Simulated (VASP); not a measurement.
# NaSeO3 (Pm-3m) in VASP: further runs

NaSeO3 is run at these levels: PBEsol; tasks: single point, relaxation of cell and atoms.

Program: VASP 6.6.1. These are calculated values, not measurements. Logs are shortened: lines on timing, memory, paths and dates and some standing lists are left out, and cuts for length are marked.

## Step 1: The cell of the first run

Symmetry: Pm-3m, No. 221, cubic system. Conventional cell: a = 3.771 Å, b = 3.771 Å, c = 3.771 Å, α = 90.00°, β = 90.00°, γ = 90.00°. Na (site symmetry m-3m) has 12 O at 2.67 Å and 8 Se at 3.27 Å within 3.5 Å. Within 2.5 Å of Se (site symmetry m-3m) lie 6 O at 1.89 Å. O (site symmetry 4/mmm) has 2 Se at 1.89 Å within 2.5 Å.

## Step 2: Single point, PBEsol

Input file INCAR:

```
SYSTEM = NaSeO3
PREC     = Accurate       ! precision mode
ENCUT    = 520            ! plane-wave cutoff, eV
EDIFF    = 1E-6           ! SCF threshold, eV
ISMEAR   = -1             ! smearing method
SIGMA    = 0.05           ! smearing width, eV
LREAL    = .FALSE.        ! projectors in reciprocal space
LASPH    = .TRUE.         ! aspherical terms in the spheres
NELM     = 80             ! most SCF steps
ALGO     = Normal         ! electronic algorithm
ISIF     = 2              ! what is computed and relaxed
LWAVE    = .FALSE.        ! write WAVECAR
LCHARG   = .FALSE.        ! write CHGCAR
GGA      = PS             ! functional
NBANDS   = 24             ! bands
```

Input file KPOINTS:

```
regular mesh
0
G
  7 7 7
  0 0 0
```

Input file POSCAR:

```
NaSeO3
1.0
    3.7705296085      0.0000000000      0.0000000000
    0.0000000000      3.7705296085      0.0000000000
    0.0000000000      0.0000000000      3.7705296085
Na Se O
1 1 3
Direct
    0.0000000000      0.0000000000      0.0000000000
    0.5000000000      0.5000000000      0.5000000000
    0.5000000000      0.5000000000      0.0000000000
    0.0000000000      0.5000000000      0.5000000000
    0.5000000000      0.0000000000      0.5000000000
```

Potentials or basis: VASP PAW PBE potentials, release 64 (Na_pv, Se, O).

Run with:

```console
cat potpaw_PBE.64/Na_pv/POTCAR potpaw_PBE.64/Se/POTCAR potpaw_PBE.64/O/POTCAR > POTCAR
mpirun -np 1 vasp_std > vasp.out
```

OUTCAR:

```text
SYSTEM = NaSeO3
   PREC = Accurate
   ENCUT = 520
   EDIFF = 1E-6
   ISMEAR = -1
   LREAL = .FALSE.
   LASPH = .TRUE.
   NELM = 80
   ISIF = 2
   GGA = PS

 ion  position               nearest neighbor table
   1  0.000  0.000  0.000-
   2  0.500  0.500  0.500-   3 1.89   4 1.89   5 1.89   3 1.89   5 1.89   4 1.89
   3  0.500  0.500  0.000-   2 1.89   2 1.89
   4  0.000  0.500  0.500-   2 1.89   2 1.89
   5  0.500  0.000  0.500-   2 1.89   2 1.89

  LATTYP: Found a simple cubic cell.
 ALAT       =     3.7705296085

  Lattice vectors:

 A1 = (   3.7705296085,   0.0000000000,   0.0000000000)
 A2 = (   0.0000000000,   3.7705296085,   0.0000000000)
 A3 = (   0.0000000000,   0.0000000000,   3.7705296085)

Analysis of symmetry for initial positions (statically):
=====================================================================
 Subroutine PRICEL returns:
 Original cell was already a primitive cell.

 Routine SETGRP: Setting up the symmetry group for a
 simple cubic supercell.

 Subroutine GETGRP returns: Found 48 space group operations
 (whereof 48 operations were pure point group operations)
 out of a pool of 48 trial point group operations.

The static configuration has the point symmetry O_h .

Analysis of symmetry for dynamics (positions and initial velocities):
=====================================================================
 Subroutine PRICEL returns:
 Original cell was already a primitive cell.

 Routine SETGRP: Setting up the symmetry group for a
 simple cubic supercell.

 Subroutine GETGRP returns: Found 48 space group operations
 (whereof 48 operations were pure point group operations)
 out of a pool of 48 trial point group operations.

The dynamic configuration has the point symmetry O_h .

 Subroutine INISYM returns: Found 48 space group operations
 (whereof 48 operations are pure point group operations),
 and found     1 'primitive' translations

----------------------------------------------------------------------------------------

                                     Primitive cell

  volume of cell :      53.6052

  direct lattice vectors                    reciprocal lattice vectors
     3.770529608  0.000000000  0.000000000     0.265214732  0.000000000  0.000000000
     0.000000000  3.770529608  0.000000000     0.000000000  0.265214732  0.000000000
     0.000000000  0.000000000  3.770529608     0.000000000  0.000000000  0.265214732

  length of vectors
     3.770529608  3.770529608  3.770529608     0.265214732  0.265214732  0.265214732

  position of ions in fractional coordinates (direct lattice)
     0.000000000  0.000000000  0.000000000
     0.500000000  0.500000000  0.500000000
     0.500000000  0.500000000  0.000000000
     0.000000000  0.500000000  0.500000000
     0.500000000  0.000000000  0.500000000

  ion indices of the primitive-cell ions
   primitive index   ion index
                 1           1
                 2           2
                 3           3
                 4           4
                 5           5

----------------------------------------------------------------------------------------

 KPOINTS: regular mesh

Automatic generation of k-mesh.
 Grid dimensions read from file:
 generate k-points for:    7    7    7

 Generating k-lattice:

  Cartesian coordinates                     Fractional coordinates (reciprocal lattice)
     0.037887819  0.000000000  0.000000000     0.142857143  0.000000000  0.000000000
     0.000000000  0.037887819  0.000000000     0.000000000  0.142857143  0.000000000
     0.000000000  0.000000000  0.037887819     0.000000000  0.000000000  0.142857143

  Length of vectors
     0.037887819  0.037887819  0.037887819

  Shift w.r.t. Gamma in fractional coordinates (k-lattice)
     0.000000000  0.000000000  0.000000000

 Subroutine IBZKPT returns following result:
 ===========================================

 Found     20 irreducible k-points:

 Following reciprocal coordinates:
            Coordinates               Weight
  0.000000  0.000000  0.000000      1.000000
[... 49 lines left out ...]
     23      14.5399      0.00000
     24      15.1573      0.00000

 k-point     2 :       0.1429    0.0000    0.0000
  band No.  band energies     occupation
      1     -18.0828      2.00000
      2     -17.9129      2.00000
      3     -17.9129      2.00000
      4     -17.7931      2.00000
      5     -13.5519      2.00000
      6     -13.3048      2.00000
[... 16 lines left out ...]
     23      15.1775      0.00000
     24      15.1775      0.00000

 k-point     3 :       0.2857    0.0000    0.0000
  band No.  band energies     occupation
      1     -18.0961      2.00000
      2     -17.9111      2.00000
      3     -17.9111      2.00000
      4     -17.4750      2.00000
      5     -14.1416      2.00000
      6     -13.2908      2.00000
[... 16 lines left out ...]
     23      15.9098      0.00000
     24      15.9106      0.00000

 k-point     4 :       0.4286    0.0000    0.0000
  band No.  band energies     occupation
      1     -18.1056      2.00000
      2     -17.9097      2.00000
      3     -17.9097      2.00000
      4     -17.1271      2.00000
      5     -14.7027      2.00000
      6     -13.2795      2.00000
[... 16 lines left out ...]
     23      16.2403      0.00000
     24      16.2403      0.00000

 k-point     5 :       0.1429    0.1429    0.0000
  band No.  band energies     occupation
      1     -18.0709      2.00000
      2     -17.9211      2.00000
      3     -17.9121      2.00000
      4     -17.6826      2.00000
      5     -13.6364      2.00000
      6     -13.4347      2.00000
[... 343 lines left out ...]
 k-point    18 :       0.4286    0.2857    0.2857
  band No.  band energies     occupation
      1     -17.9643      2.00000
      2     -17.9341      2.00000
      3     -17.9233      2.00000
      4     -16.2390      2.00000
      5     -14.6092      2.00000
      6     -14.2085      2.00000
[... 16 lines left out ...]
     23      16.4893      0.00000
     24      18.1605      0.00000

 k-point    19 :       0.4286    0.4286    0.2857
  band No.  band energies     occupation
      1     -17.9456      2.00000
      2     -17.9396      2.00000
      3     -17.9223      2.00000
      4     -15.7610      2.00000
      5     -14.6174      2.00000
      6     -14.5303      2.00000
[... 16 lines left out ...]
     23      16.5876      0.00000
     24      18.8288      0.00000

 k-point    20 :       0.4286    0.4286    0.4286
  band No.  band energies     occupation
      1     -17.9349      2.00000
      2     -17.9310      2.00000
      3     -17.9310      2.00000
      4     -15.1824      2.00000
      5     -14.6105      2.00000
      6     -14.6105      2.00000
[... 16 lines left out ...]
     23      16.5638      0.00000
     24      19.1529      0.00000

------------------------ aborting loop because EDIFF is reached ----------------------------------------

  FORCE on cell =-STRESS in cart. coord.  units (eV):
  Direction    XX          YY          ZZ          XY          YZ          ZX
  --------------------------------------------------------------------------------------
  -------------------------------------------------------------------------------------
  Total        0.6305937      0.6305937      0.6305937     -0.0000000     -0.0000000     -0.0000000
  in kB       18.8474739     18.8474739     18.8474739     -0.0000000     -0.0000000     -0.0000000
  external PRESSURE =      18.8474739 kB  Pullay stress =       0.0000000 kB

 VOLUME and BASIS-vectors are now :
 -----------------------------------------------------------------------------
  energy-cutoff  :      520.00
  volume of cell :       53.61
      direct lattice vectors                 reciprocal lattice vectors
     3.770529608  0.000000000  0.000000000     0.265214732  0.000000000  0.000000000
     0.000000000  3.770529608  0.000000000     0.000000000  0.265214732  0.000000000
     0.000000000  0.000000000  3.770529608     0.000000000  0.000000000  0.265214732

 POSITION                                       TOTAL-FORCE (eV/Angst)
 -----------------------------------------------------------------------------------
      0.00000      0.00000      0.00000         0.000000      0.000000      0.000000
      1.88526      1.88526      1.88526         0.000000      0.000000      0.000000
      1.88526      1.88526      0.00000         0.000000      0.000000      0.000000
      0.00000      1.88526      1.88526         0.000000      0.000000      0.000000
      1.88526      0.00000      1.88526         0.000000      0.000000      0.000000
 -----------------------------------------------------------------------------------
    total drift:                                0.000000      0.000000      0.000000

  FREE ENERGIE OF THE ION-ELECTRON SYSTEM (eV)
  ---------------------------------------------------
  free  energy   TOTEN  =       -25.0246711518 eV

  energy  without entropy=      -25.0189546889  energy(sigma->0) =      -25.02181292
```

It took 38 s on 1 thread of AMD EPYC 7R43 (Zen 3), shared host; peak memory 0.13 GiB.

Results:

| Item | Value |
| --- | --- |
| Free energy | -25.0247 eV |
| Pressure | 1.9 GPa |
| Band gap on the k mesh | zero (an odd number of electrons rules out a gap without spin polarisation) |

Levels at points of the mesh, in eV from the Fermi level:
```csv
k point,band 12,band 13,band 14,band 15,band 16,band 17,band 18,band 19,band 20,band 21
"(0.00, 0.00, 0.00)",-1.62,-1.62,-1.52,-1.52,-1.52,5.54,10.25,10.25,10.25,10.85
```

Caveat: the PAW data sets were made with another functional, which shifts forces and pressure a little; an odd number of electrons without spin polarisation forces a metal; a magnetic or distorted state may lie lower.

## Step 3: Single point, PBEsol

This run uses another cell than the first one, of 10.83 Å³/atom.

Input file INCAR:

```
PREC = Accurate
ENCUT = 520
EDIFF = 1E-6
ISMEAR = -1
SIGMA = 0.05
LREAL = F
LASPH = T
NELM = 100
ALGO = Normal
ISIF = 2
LWAVE = F
LCHARG = F
GGA = PS
NBANDS = 24
```

Input file KPOINTS:

```
regular mesh
0
Gamma
  7 7 7
```

POSCAR: that of step 2 with these lines changed.

```diff
@@ -2,5 +2,5 @@
 1.0
-    3.7705296085      0.0000000000      0.0000000000
-    0.0000000000      3.7705296085      0.0000000000
-    0.0000000000      0.0000000000      3.7705296085
+    3.7831824872      0.0000000000      0.0000000000
+    0.0000000000      3.7831824872      0.0000000000
+    0.0000000000      0.0000000000      3.7831824872
 Na Se O
```

Potentials or basis: VASP PAW PBE potentials, release 64 (Na_pv, Se, O).

Run with:

```console
cat potpaw_PBE.64/Na_pv/POTCAR potpaw_PBE.64/Se/POTCAR potpaw_PBE.64/O/POTCAR > POTCAR
mpirun -np 1 vasp_std > vasp.out
```

Wall time 35 s (1 thread of AMD EPYC 7R43 (Zen 3), shared host); peak memory 0.13 GiB.

It converged, with:

| Item | Value |
| --- | --- |
| Free energy | -25.0292 eV |
| Pressure | 0.4 GPa |
| Band gap on the k mesh | zero (an odd number of electrons rules out a gap without spin polarisation) |

Levels at points of the mesh, in eV from the Fermi level:
| k point | band 13 | band 14 | band 15 | band 16 | band 17 | band 18 | band 19 | band 20 |
| --- | --- | --- | --- | --- | --- | --- | --- | --- |
| (0.00, 0.00, 0.00) | -1.55 | -1.44 | -1.44 | -1.44 | 5.56 | 10.16 | 10.16 | 10.16 |

Caveat: the PAW data sets were made with another functional, which shifts forces and pressure a little; an odd number of electrons without spin polarisation forces a metal; a magnetic or distorted state may lie lower.

## Step 4: Single point, PBEsol

This run uses another cell than the first one, of 10.94 Å³/atom.

Input file INCAR:

```
SYSTEM = NaSeO3
PREC = Accurate ; ENCUT = 520
EDIFF = 1E-7 ; ISMEAR = -1
SIGMA = 0.05 ; LREAL = .False.
LASPH = .True. ; NELM = 80
ALGO = Normal ; ISIF = 2
LWAVE = .False. ; LCHARG = .False.
GGA = PS ; NBANDS = 24
```

Input file KPOINTS:

```
Automatic mesh
0
Gamma
  7 7 7
  0 0 0
```

POSCAR: that of step 3 with these lines changed.

```diff
@@ -2,5 +2,5 @@
 1.0
-    3.7831824872      0.0000000000      0.0000000000
-    0.0000000000      3.7831824872      0.0000000000
-    0.0000000000      0.0000000000      3.7831824872
+    3.7957512921      0.0000000000      0.0000000000
+    0.0000000000      3.7957512921      0.0000000000
+    0.0000000000      0.0000000000      3.7957512921
 Na Se O
```

Run with:

```console
cat potpaw_PBE.64/Na_pv/POTCAR potpaw_PBE.64/Se/POTCAR potpaw_PBE.64/O/POTCAR > POTCAR
mpirun -np 1 vasp_std > vasp.out
```

Wall time 40 s (1 thread of AMD EPYC 7R43 (Zen 3), shared host); peak memory 0.13 GiB.

It converged, with:

| Quantity | Value |
| --- | --- |
| Free energy | -25.0289 eV |
| Pressure | -1.0 GPa |
| Band gap on the k mesh | zero (an odd number of electrons rules out a gap without spin polarisation) |

Levels at points of the mesh, in eV from the Fermi level:
```csv
k point,band 14,band 15,band 16,band 17,band 18,band 19
"(0.00, 0.00, 0.00)",-1.37,-1.37,-1.37,5.58,10.08,10.08
```

Caveat: the PAW data sets were made with another functional, which shifts forces and pressure a little; an odd number of electrons without spin polarisation forces a metal; a magnetic or distorted state may lie lower.

## Step 5: Relaxation of cell and atoms, PBEsol

This run uses another cell than the first one, of 10.83 Å³/atom.

Input file INCAR:

```
ALGO = Normal
EDIFF = 1E-7
EDIFFG = -0.03
ENCUT = 600
GGA = PS
IBRION = 2
ISIF = 3
ISMEAR = -1
LASPH = True
LCHARG = False
LREAL = False
LWAVE = False
NELM = 60
NSW = 80
PREC = Accurate
SIGMA = 0.05
```

Input file KPOINTS:

```
k-points
0
Gamma
  7 7 7
```

POSCAR: that of step 4 with these lines changed.

```diff
@@ -2,5 +2,5 @@
 1.0
-    3.7957512921      0.0000000000      0.0000000000
-    0.0000000000      3.7957512921      0.0000000000
-    0.0000000000      0.0000000000      3.7957512921
+    3.7836174865      0.0000000000      0.0000000000
+    0.0000000000      3.7836174865      0.0000000000
+    0.0000000000      0.0000000000      3.7836174865
 Na Se O
```

Run with:

```console
cat potpaw_PBE.64/Na_pv/POTCAR potpaw_PBE.64/Se/POTCAR potpaw_PBE.64/O/POTCAR > POTCAR
mpirun -np 1 vasp_std > vasp.out
```

Run time: 44 s. Hardware: 1 thread of AMD EPYC 7R13, shared host; peak memory 0.15 GiB.

Results (log left out):

```
Free energy             : -25.0366 eV
Pressure after relaxing : 0.2 GPa
Band gap on the k mesh  : zero (an odd number of electrons rules out a gap without spin polarisation)
```

Final structure:
```
Na Se O
1.0
     3.78362    0.00000    0.00000
     0.00000    3.78362    0.00000
     0.00000    0.00000    3.78362
Na Se O
1 1 3
Direct
  0.00000 0.00000 0.00000
  0.50000 0.50000 0.50000
  0.50000 0.50000 0.00000
  0.00000 0.50000 0.50000
  0.50000 0.00000 0.50000
```

Levels at points of the mesh, in eV from the Fermi level:
| k point | band 14 | band 15 | band 16 | band 17 | band 18 | band 19 |
| --- | --- | --- | --- | --- | --- | --- |
| (0.00, 0.00, 0.00) | -1.44 | -1.44 | -1.44 | 5.56 | 10.16 | 10.16 |

Caveat: the relaxation stopped at its first step, so nothing moved; the PAW data sets were made with another functional, which shifts forces and pressure a little; an odd number of electrons without spin polarisation forces a metal; a magnetic or distorted state may lie lower.

## Step 6: Relaxation of cell and atoms, PBEsol

This run uses another cell than the first one, of 12.23 Å³/atom.

Input file INCAR:

```
PREC     = Accurate       # precision mode
ENCUT    = 600            # plane-wave cutoff, eV
EDIFF    = 1E-7           # SCF threshold, eV
ISMEAR   = -1             # smearing method
SIGMA    = 0.05           # smearing width, eV
LREAL    = False          # projectors in reciprocal space
LASPH    = True           # aspherical terms in the spheres
NELM     = 100            # most SCF steps
ALGO     = Normal         # electronic algorithm
ISIF     = 3              # what is computed and relaxed
LWAVE    = False          # write WAVECAR
LCHARG   = False          # write CHGCAR
GGA      = PS             # functional
IBRION   = 2              # ionic algorithm
NSW      = 80             # ionic steps
EDIFFG   = -0.03          # ionic threshold
```

Input file KPOINTS:

```
Automatic mesh
0
Gamma
  6 6 6
```

POSCAR: that of step 5 with these lines changed.

```diff
@@ -2,5 +2,5 @@
 1.0
-    3.7836174865      0.0000000000      0.0000000000
-    0.0000000000      3.7836174865      0.0000000000
-    0.0000000000      0.0000000000      3.7836174865
+    3.9400000000      0.0000000000      0.0000000000
+    0.0000000000      3.9400000000      0.0000000000
+    0.0000000000      0.0000000000      3.9400000000
 Na Se O
```

Potentials or basis: VASP PAW PBE potentials, release 64 (Na_pv, Se, O).

Run with:

```console
cat potpaw_PBE.64/Na_pv/POTCAR potpaw_PBE.64/Se/POTCAR potpaw_PBE.64/O/POTCAR > POTCAR
mpirun -np 1 vasp_std > vasp.out
```

Wall time 86 s (1 thread of AMD EPYC 7R13, shared host); peak memory 0.17 GiB.

It converged, with:

| Item | Value |
| --- | --- |
| Free energy | -25.0594 eV |
| Relaxed volume | 10.85 Å³/atom |
| Relaxed cell | a = 3.785 Å, b = 3.785 Å, c = 3.785 Å, α = 90.00°, β = 90.00°, γ = 90.00° |
| Space group after relaxing (to 0.1 Å) | Pm-3m (No. 221) |
| Energy gained by relaxing | 49.7 meV/atom |
| Ionic steps | 2 |
| Pressure after relaxing | 0.1 GPa |
| Band gap on the k mesh | zero (an odd number of electrons rules out a gap without spin polarisation) |

Step by step:
```csv
step,energy change (eV),largest force (eV/Å),pressure (GPa),volume (Å³)
1,0.0000,0.0000,-10.66,61.16
2,-0.2486,0.0000,0.07,54.24
```

Final structure:
```cif
data_structure
_symmetry_space_group_name_H-M 'P 1'
_symmetry_Int_Tables_number 1
_cell_length_a 3.7853
_cell_length_b 3.7853
_cell_length_c 3.7853
_cell_angle_alpha 90.000
_cell_angle_beta 90.000
_cell_angle_gamma 90.000
_cell_volume 54.24
loop_
_atom_site_label
_atom_site_type_symbol
_atom_site_fract_x
_atom_site_fract_y
_atom_site_fract_z
_atom_site_occupancy
Na1 Na 0.00000 0.00000 0.00000 1
Se1 Se 0.50000 0.50000 0.50000 1
O1 O 0.50000 0.50000 0.00000 1
O2 O 0.00000 0.50000 0.50000 1
O3 O 0.50000 0.00000 0.50000 1
```

Levels at points of the mesh, in eV from the Fermi level:
```csv
k point,band 13,band 14,band 15,band 16,band 17,band 18
"(0.00, 0.00, 0.00)",-1.43,-1.32,-1.32,-1.32,5.68,10.26
"(0.50, 0.00, 0.00)",-1.75,-1.38,-1.38,0.14,4.54,8.81
"(0.50, 0.50, 0.00)",-2.20,-2.20,-0.11,2.54,3.61,3.61
"(0.50, 0.50, 0.50)",-0.09,-0.09,-0.09,2.27,2.27,2.27
```

Caveat: the PAW data sets were made with another functional, which shifts forces and pressure a little; an odd number of electrons without spin polarisation forces a metal; a magnetic or distorted state may lie lower.

## Step 7: Summary

```csv
task,cell,k mesh,cutoff (eV),gap on the mesh (eV),pressure (GPa)
single point,"a = 3.771 Å, 5 atoms",7 × 7 × 7,520,none,1.9
single point,"a = 3.783 Å, 5 atoms",7 × 7 × 7,520,none,0.4
single point,"a = 3.796 Å, 5 atoms",7 × 7 × 7,520,none,-1.0
relaxation of cell and atoms,"relaxed from a = 3.784 Å, 5 atoms",7 × 7 × 7,600,none,0.2
relaxation of cell and atoms,"relaxed from a = 3.940 Å, 5 atoms",6 × 6 × 6,600,none,0.1
```

Alike in all rows: level PBEsol; potentials or basis VASP PAW PBE potentials, release 64 (Na_pv, Se, O); no spin polarisation; smearing fermi-dirac 0.05 eV.

Caveats: the PAW data sets were made with another functional, which shifts forces and pressure a little; an odd number of electrons without spin polarisation forces a metal; a magnetic or distorted state may lie lower; the relaxation stopped at its first step, so nothing moved (at least some runs).

Total energies depend on the potentials used, so only differences within one code and one set of settings carry meaning.
